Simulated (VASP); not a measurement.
Runs of VASP 6.6.1 on NiS2. The cell holds a slab with vacuum, 3 atoms: a = 2.972 Å, b = 2.972 Å, c = 32.000 Å, α = 90.00°, β = 90.00°, γ = 120.00°. The cell was built by a generator and needn't be a form met in nature.

```csv
spin,cell,k mesh,gap on the mesh (eV),moment (μB),largest force (eV/Å)
off,the lower layer alone in the bilayer's cell,12 × 12 × 1,none,-,0.14
"collinear, typed start","P-6m2, 81.62 Å³/atom",9 × 9 × 1,none,0.11,0.81
off,the clean substrate in the cell of the map,9 × 9 × 1,none,-,0.14
off,"P-6m2, 112.3 Å³/atom",15 × 15 × 1,none,-,0.14
"collinear, typed start","P-6m2, 112.3 Å³/atom",9 × 9 × 1,none,(a),0.14
```

Alike in all rows: task single point; level PBE+D3(BJ); potentials or basis VASP PAW PBE potentials, release 64 (Ni, S); cutoff (eV) 520; smearing gaussian 0.1 eV.

Estimate the missing entries.

(a) 0.00.

A gap of «none» marks a metal or a gap under the smearing width.

Cost: 5 timed runs behind this (PBE+D3(BJ) single point; inputs of 3 atoms) needed 78 s to 10 min of wall time each (median 5.3 min), on one MPI rank of Intel Xeon Platinum 8488C (Sapphire Rapids). Launch command: `mpirun -np 1 vasp_std > vasp.out`. The hosts were shared with other jobs.
